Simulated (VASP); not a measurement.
Calculation: PBE GGA, VASP's PBE PAW potentials (set 64) (plane waves; VASP 6.6.1).

VASP ran on this input.

File POSCAR:
```
MnSi
1
    4.4842500000     0.0000000000     0.0000000000
    0.0000000000     4.4842500000     0.0000000000
    0.0000000000     0.0000000000     4.4842500000
Mn Si
4 4
Direct
  0.3635400000   0.1364600000   0.8635400000
  0.1364600000   0.8635400000   0.3635400000
  0.8635400000   0.3635400000   0.1364600000
  0.6364600000   0.6364600000   0.6364600000
  0.6542200000   0.8457800000   0.1542200000
  0.8457800000   0.1542200000   0.6542200000
  0.1542200000   0.6542200000   0.8457800000
  0.3457800000   0.3457800000   0.3457800000
```

**INCAR**
```
SYSTEM = MnSi
PREC = Accurate
ENCUT = 300
EDIFF = 1E-6
NELM = 100
ALGO = Normal
LREAL = .FALSE.
LASPH = .TRUE.
ISMEAR = -1
SIGMA = 0.05
GGA = PE
LMAXMIX = 4
LWAVE = .FALSE.
LCHARG = .FALSE.
ISIF = 2
ISPIN = 2
LORBIT = 11
```

KPOINTS:
```
Automatic mesh
0
Gamma
5 5 5
0 0 0
```

POTCAR, in this order: Mn_pv Si (PBE.64 set). Program: vasp_std. The INCAR's line for the spin-polarised start is left out here.

The resulting files:

### OSZICAR
```
       N       E                     dE             d eps       ncg     rms          rms(c)
DAV:   1     0.623621427228E+03    0.62362E+03   -0.26701E+04  2304   0.119E+03
DAV:   2    -0.209173721962E+02   -0.64454E+03   -0.61025E+03  2144   0.398E+02
DAV:   3    -0.644344176386E+02   -0.43517E+02   -0.42297E+02  2392   0.117E+02
DAV:   4    -0.654026147420E+02   -0.96820E+00   -0.96491E+00  2480   0.172E+01
DAV:   5    -0.654194411680E+02   -0.16826E-01   -0.16823E-01  2440   0.240E+00    0.422E+01
DAV:   6    -0.662560945443E+02   -0.83665E+00   -0.91349E+01  2448   0.721E+01    0.258E+01
DAV:   7    -0.615870589268E+02    0.46690E+01   -0.35981E+01  2304   0.466E+01    0.110E+01
DAV:   8    -0.614267480076E+02    0.16031E+00   -0.21750E+00  2456   0.888E+00    0.295E+00
DAV:   9    -0.614035875976E+02    0.23160E-01   -0.21310E-01  2464   0.309E+00    0.164E+00
DAV:  10    -0.614050688150E+02   -0.14812E-02   -0.11727E-02  2392   0.737E-01    0.695E-01
DAV:  11    -0.614047047379E+02    0.36408E-03   -0.56825E-03  2384   0.381E-01    0.201E-01
DAV:  12    -0.614048353395E+02   -0.13060E-03   -0.55626E-04  2384   0.180E-01    0.108E-01
DAV:  13    -0.614048647758E+02   -0.29436E-04   -0.61517E-05  2360   0.542E-02    0.403E-02
DAV:  14    -0.614048722656E+02   -0.74899E-05   -0.10010E-05  2304   0.224E-02    0.139E-02
DAV:  15    -0.614048714958E+02    0.76989E-06   -0.26311E-06  1712   0.111E-02
   1 F= -.61404871E+02 E0= -.61388061E+02  d E =-.336214E-01  mag=     3.7441
```

**OUTCAR**
```
------------------------ aborting loop because EDIFF is reached ----------------------------------------
  FORCE on cell =-STRESS in cart. coord.  units (eV):
  Direction    XX          YY          ZZ          XY          YZ          ZX
  --------------------------------------------------------------------------------------
  Total        2.3296519      2.3296519      2.3296519     -0.0000000     -0.0000000      0.0000000
  in kB       41.3935021     41.3935021     41.3935021     -0.0000000     -0.0000000      0.0000000
  external PRESSURE =      41.3935021 kB  Pullay stress =       0.0000000 kB
  volume of cell :       90.17
      direct lattice vectors                 reciprocal lattice vectors
     4.484250000  0.000000000  0.000000000     0.223002732  0.000000000  0.000000000
     0.000000000  4.484250000  0.000000000     0.000000000  0.223002732  0.000000000
     0.000000000  0.000000000  4.484250000     0.000000000  0.000000000  0.223002732
 POSITION                                       TOTAL-FORCE (eV/Angst)
 -----------------------------------------------------------------------------------
      1.63020      0.61192      3.87233        -0.057476      0.057476     -0.057476
      0.61192      3.87233      1.63020         0.057476     -0.057476     -0.057476
      3.87233      1.63020      0.61192        -0.057476     -0.057476      0.057476
      2.85405      2.85405      2.85405         0.057476      0.057476      0.057476
      2.93369      3.79269      0.69156         0.034502     -0.034502      0.034502
      3.79269      0.69156      2.93369        -0.034502      0.034502      0.034502
      0.69156      2.93369      3.79269         0.034502      0.034502     -0.034502
      1.55056      1.55056      1.55056        -0.034502     -0.034502     -0.034502
 -----------------------------------------------------------------------------------
    total drift:                               -0.000003     -0.000006      0.000000
  FREE ENERGIE OF THE ION-ELECTRON SYSTEM (eV)
  ---------------------------------------------------
  free  energy   TOTEN  =       -61.4048714958 eV

  energy  without entropy=      -61.3712500930  energy(sigma->0) =      -61.38806079

 total charge

# of ion       s       p       d       tot
------------------------------------------
    1        0.342   6.404   5.308  12.055
    2        0.342   6.404   5.308  12.055
    3        0.342   6.404   5.308  12.055
    4        0.342   6.404   5.308  12.055
    5        0.745   0.925   0.000   1.670
    6        0.745   0.925   0.000   1.670
    7        0.745   0.925   0.000   1.670
    8        0.745   0.925   0.000   1.670
--------------------------------------------------
tot          4.349  29.319  21.233  54.901

 magnetization (x)

# of ion       s       p       d       tot
------------------------------------------
    1        0.001   0.007   0.983   0.990
    2        0.001   0.007   0.983   0.990
    3        0.001   0.007   0.983   0.990
    4        0.001   0.007   0.983   0.990
    5       -0.012  -0.033   0.000  -0.045
    6       -0.012  -0.033   0.000  -0.045
    7       -0.012  -0.033   0.000  -0.045
    8       -0.012  -0.033   0.000  -0.045
--------------------------------------------------
tot         -0.046  -0.105   3.931   3.780
```
(Selected blocks of OUTCAR.)

File OUTCAR:
```
 val. band max:       11.4287309217   @ k =   0.2000   0.2000   0.0000

 cond. band min:      11.4498606808   @ k =   0.4000   0.0000   0.0000


 Fermi energy:        11.4364175116

 spin component 1

 k-point     1 :       0.0000    0.0000    0.0000
  band No.  band energies     occupation
      1     -36.9183      1.00000
      2     -36.9183      1.00000
      3     -36.9183      1.00000
      4     -36.8381      1.00000
      5     -36.8381      1.00000
      6     -36.8367      1.00000
      7     -36.8367      1.00000
      8     -36.8367      1.00000
      9     -36.7504      1.00000
     10     -36.7504      1.00000
     11     -36.7504      1.00000
     12     -36.6878      1.00000
     13      -1.5995      1.00000
     14       3.5364      1.00000
     15       3.5364      1.00000
     16       3.5364      1.00000
     17       6.4768      1.00000
     18       6.4768      1.00000
     19       6.4768      1.00000
     20       7.8405      1.00000
     21       7.8405      1.00000
     22       7.8405      1.00000
     23       8.3888      1.00000
     24       8.6760      1.00000
     25       8.6760      1.00000
     26       8.9527      1.00000
     27       8.9527      1.00000
     28       8.9527      1.00000
     29       9.5048      1.00000
     30       9.5048      1.00000
     31       9.5048      1.00000
     32      11.1168      0.99833
     33      11.1168      0.99833
     34      11.1168      0.99833
     35      11.1882      0.99306
     36      11.1882      0.99306
     37      12.2941      0.00000
     38      12.2941      0.00000
     39      12.2941      0.00000
     40      14.5781      0.00000
     41      14.5781      0.00000
     42      14.5781      0.00000
     43      15.2954      0.00000
     44      15.2954      0.00000
     45      15.7641      0.00000
     46      15.7641      0.00000
     47      15.7641      0.00000
     48      17.2669      0.00000

...
```

At this cut-off the stress carries a Pulay error, which pulls relaxed volumes low. The run has a spin-polarised start. Other spin orders were not tried in this run.

The structure comes from a computed database's MnSi entry (P2_13); how it stands against other phases isn't given here. The cell was not relaxed at this level. MnSi is a metal in this run: the lines "val. band max" and "cond. band min" give only the levels of the 5 5 5 mesh next to the Fermi energy, not a band gap.
